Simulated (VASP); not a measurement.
# Y4GeS3 in VASP: further runs, part 2 of 3

VASP 6.6.1.

## 4. Single point, PBE

INCAR reads:

```
ALGO     = Normal         # electronic algorithm
EDIFF    = 1E-7           # SCF threshold, eV
ENCUT    = 520            # plane-wave cutoff, eV
GGA      = PE             # functional
ISIF     = 2              # what is computed and relaxed
ISMEAR   = -1             # smearing method
ISYM     = 0            
LASPH    = T              # aspherical terms in the spheres
LCHARG   = F              # write CHGCAR
LREAL    = Auto         
LWAVE    = F              # write WAVECAR
NBANDS   = 132            # bands
NELM     = 80             # most SCF steps
PREC     = Accurate       # precision mode
SIGMA    = 0.05           # smearing width, eV
```

KPOINTS reads:

```
Automatic mesh
0
Gamma
  1 1 1
  0.25 0.25 0.25
```

POSCAR reads:

```
Y4GeS3
1.0
    8.5505600000      0.0456240000     -0.3655510000
    0.0456240000      8.2896210000      0.2444080000
   -0.3655510000      0.2444080000      8.5078260000
Y Ge S
12 3 9
Direct
    0.4344468540      0.3756644186      0.6239490667
    0.8368424987      0.4456944155      0.8089633393
    0.3010986304      0.9293710351      0.5249870166
    0.8739286693      0.1464299876      0.5357426020
    0.0468856263      0.5391129263      0.4300025148
    0.3878163191      0.0138555906      0.1547194578
    0.1143153081      0.8252385935      0.8424777565
    0.6404133567      0.5772207381      0.1437253626
    0.6855333940      0.7956223409      0.4829856596
    0.9916039906      0.9393568311      0.1911269114
    0.2316144849      0.4223853676      0.0380315187
    0.6192429513      1.0072087737      0.8290140158
    0.2937589743      0.7022257306      0.2407956275
    0.1701026181      0.2246444552      0.3232293750
    0.7418253541      0.4631001410      0.4790567674
    0.9274121210      0.1072440741      0.8766653336
    0.5472449767      0.3447724806      0.9354779701
    0.9872845799      0.8428006159      0.5157337083
    0.5003433756      0.7279287147      0.7329759001
    0.9221623282      0.6417371344      0.0325424699
    0.3155114064      0.0862425749      0.8127510054
    0.1452445935      0.5054436952      0.7319142192
    0.5718813886      0.1025740709      0.5047147050
    0.6722637446      0.8922956275      0.1437517051
```

Potentials or basis: VASP PAW PBE potentials, release 64 (Y_sv, Ge_d, S).

Run with:

```sh
$ cat potpaw_PBE.64/Y_sv/POTCAR potpaw_PBE.64/Ge_d/POTCAR potpaw_PBE.64/S/POTCAR > POTCAR
$ mpirun -np 1 vasp_std > vasp.out
```

OUTCAR:

```text
EDIFF = 1E-7
   ENCUT = 520
   GGA = PE
   ISIF = 2
   ISMEAR = -1
   ISYM = 0
   LASPH = T
   LREAL = Auto
   NELM = 80
   PREC = Accurate

 ion  position               nearest neighbor table
   1  0.434  0.376  0.624-  17 2.74  23 2.82  22 2.93  21 3.04  15 3.08  19 3.16  14 3.56  12 3.70
                             2 3.73   5 3.78   3 4.00  11 4.10   9 4.28   4 4.34
   2  0.837  0.446  0.809-  20 2.64  22 2.82  15 2.85  17 2.90  16 2.92   4 3.53   8 3.65   1 3.73
                            11 3.75   5 3.87   7 3.97   9 4.02  12 4.10
[... 341 lines left out ...]
  Total       -0.2881785     -1.3307874    -12.0510735      3.5831009      0.7818103     -2.4733873
  in kB       -0.7677330     -3.5453348    -32.1051215      9.5456965      2.0828116     -6.5893217
  external PRESSURE =     -12.1393964 kB  Pullay stress =       0.0000000 kB

 VOLUME and BASIS-vectors are now :
 -----------------------------------------------------------------------------
  energy-cutoff  :      520.00
  volume of cell :      601.40
      direct lattice vectors                 reciprocal lattice vectors
     8.550560000  0.045624000 -0.365551000     0.117171848 -0.000793991  0.005057267
     0.045624000  8.289621000  0.244408000    -0.000793991  0.120740418 -0.003502677
    -0.365551000  0.244408000  8.507826000     0.005057267 -0.003502677  0.117856756

 POSITION                                       TOTAL-FORCE (eV/Angst)
 -----------------------------------------------------------------------------------
      3.50382      3.28644      5.24145        -0.172396      0.139362     -0.207191
      6.88009      3.93054      6.68554         0.004757     -0.373268     -0.295624
      2.42505      7.84618      4.58358        -0.296108      0.203195     -0.096866
      7.28342      1.38466      4.27433         0.893451      0.265351      0.152769
      0.26831      4.57628      3.77301         0.365895      0.000513     -0.717787
      3.26012      0.17037      1.17795         0.292258      0.990131     -0.266744
[... 16 lines left out ...]
      4.71009      0.99975      4.11004        -0.524492     -0.460031     -0.006080
      5.73639      7.46260      1.19535         0.076713      0.568432      0.345264
 -----------------------------------------------------------------------------------
    total drift:                                0.002749     -0.002761     -0.004420

  FREE ENERGIE OF THE ION-ELECTRON SYSTEM (eV)
  ---------------------------------------------------
  free  energy   TOTEN  =      -162.1575960494 eV

  energy  without entropy=     -162.0786971532  energy(sigma->0) =     -162.11814660
```

stdout:

```text
POSCAR found type information on POSCAR Y GeS
 POSCAR found :  3 types and      24 ions
 scaLAPACK will be used
 LDA part: xc-table for (Slater+PW92), standard interpolation
 POSCAR, INCAR and KPOINTS ok, starting setup
 FFT: planning ... GRIDC
 FFT: planning ... GRID_SOFT
 FFT: planning ... GRID
 WAVECAR not read
 entering main loop
```

Run time: 2.4 min. Hardware: 1 thread of Intel Xeon 6975P-C (Granite Rapids), shared host; peak memory 0.57 GiB.

Results:

```
Free energy   : -162.1576 eV
Pressure      : -1.2 GPa
Largest force : 1.066 eV/Å
```

Forces in eV/Å, atoms in the order of the input:
```
Y   -0.172  0.139 -0.207
Y    0.005 -0.373 -0.296
Y   -0.296  0.203 -0.097
Y    0.893  0.265  0.153
Y    0.366  0.001 -0.718
Y    0.292  0.990 -0.267
Y   -0.015  0.040 -0.187
Y   -0.488 -0.348  0.317
Y   -0.957 -0.311 -0.146
Y   -0.314  0.119 -0.134
Y    0.073  0.215  0.055
Y    0.508  0.101  0.370
Ge   0.000 -0.388 -0.140
Ge  -0.035 -0.357  0.142
Ge  -0.647  0.077 -0.361
S   -0.200  0.042 -0.233
S    0.222  0.269  0.631
S    0.637  0.472  0.088
S    0.405 -0.275 -0.302
S    0.524 -0.237  0.183
S   -0.600 -0.400  0.265
S    0.245 -0.352  0.543
S   -0.524 -0.460 -0.006
S    0.077  0.568  0.345
```

Caveat: the k points lie up to 0.76 Å⁻¹ apart; the atoms stand as in a frame of molecular dynamics.

## 5. Single point, PBE

INCAR reads:

```
SYSTEM = Y4GeS3
PREC = Accurate ; ENCUT = 410
EDIFF = 1E-6 ; ISMEAR = -1
SIGMA = 0.1896 ; LREAL = Auto
LASPH = .True. ; NELM = 120
ALGO = Normal ; ISIF = 2
LWAVE = .False. ; LCHARG = .False.
GGA = PE ; ISYM = -1
NBANDS = 132 ; GGA_COMPAT = .False.
```

KPOINTS reads:

```
explicit points
1
Reciprocal
  0.25000000   0.25000000   0.25000000 1
```

POSCAR reads:

```
Y4GeS3
1.0
    8.5505600000      0.0456240000     -0.3655510000
    0.0456240000      8.2896210000      0.2444080000
   -0.3655510000      0.2444080000      8.5078260000
Y Ge S
12 3 9
Direct
    0.4073129834      0.5042949750      0.6090943729
    0.8810478131      0.2892439711      0.8827623377
    0.2474937343      0.1915339872      0.5246971604
    0.8274616817      0.2289161727      0.3082328554
   -0.0044108011      0.5670302714      0.3505375983
    0.4680292238      0.9685495687      0.2517625875
    0.0657839413      0.8171390621      0.7070003620
    0.5193882315      0.4097450545      0.2793493800
    0.6737493542      0.7956273357      0.5713511377
    0.1158328500      0.9400270948      0.1049143074
    0.1791628061      0.5020202784      0.9590522151
    0.5264394325      1.0531562061      0.7853299608
    0.2767143343      0.8394084813      0.4739166097
    0.2320058677      0.2592232048      0.1940355564
    0.7220305360      0.4759632768      0.5867930012
    0.8055042238      0.9738529488      0.7577445076
    0.5931765402      0.1649248171      0.0564575877
    0.8537373439      0.8847758903      0.3200111561
    0.4432365591      0.7265565400      0.8100161353
    0.8336330960      0.4991197003      0.1160402862
    0.2015300772      0.1435014989      0.8688968964
    0.1056368988      0.5019293057      0.6474080613
    0.5597145709      0.1340051352      0.4856993190
    0.2915134134      0.6733255442      0.1761498026
```

Run with:

```sh
$ cat potpaw_PBE.64/Y_sv/POTCAR potpaw_PBE.64/Ge_d/POTCAR potpaw_PBE.64/S/POTCAR > POTCAR
$ mpirun -np 1 vasp_std > vasp.out
```

It took 8.1 min on 1 thread of AMD EPYC, shared host; peak memory 0.44 GiB.

The run converged. Its results:

```yaml
Free_energy: -153.0473 eV
Pressure: 3.2 GPa
Largest_force: 3.130 eV/Å
```

Forces in eV/Å, atoms in the order of the input:
```
Y   -0.146  1.197  0.948
Y   -0.769 -0.806 -0.823
Y   -1.437 -0.808  0.265
Y    0.763 -2.307  0.001
Y    1.561  1.945  1.493
Y    0.349 -1.098 -0.554
Y    0.926  0.591 -0.342
Y   -0.503  1.201 -1.086
Y   -1.034 -0.140 -1.787
Y   -1.272 -0.011  0.610
Y    0.668  0.260 -0.174
Y   -1.992 -0.014  0.869
Ge  -0.121  0.039  0.125
Ge  -1.075 -0.146  0.554
Ge   1.455 -1.420 -0.906
S    2.309  1.004  1.859
S    1.266  1.508  0.291
S    0.114 -0.068  0.072
S    0.011  0.571  0.288
S   -0.844 -0.688 -1.948
S   -0.398 -0.488 -1.029
S   -0.480 -1.259  1.010
S    0.057  0.461 -0.272
S    0.593  0.476  0.536
```

Stress tensor (GPa, compression positive):
```
2.88 1.31 3.29
1.31 2.31 0.58
3.29 0.58 4.54
```

Levels at points of the mesh, in eV from the Fermi level:
| k point | band 110 | band 111 | band 112 | band 113 | band 114 | band 115 | band 116 | band 117 | band 118 | band 119 |
| --- | --- | --- | --- | --- | --- | --- | --- | --- | --- | --- |
| (0.25, 0.25, 0.25) | -0.72 | -0.41 | -0.22 | -0.12 | -0.04 | 0.04 | 0.16 | 0.34 | 0.43 | 0.48 |

Caveat: the atoms stand as in a frame of molecular dynamics.

(Continued in part 3 of 3.)
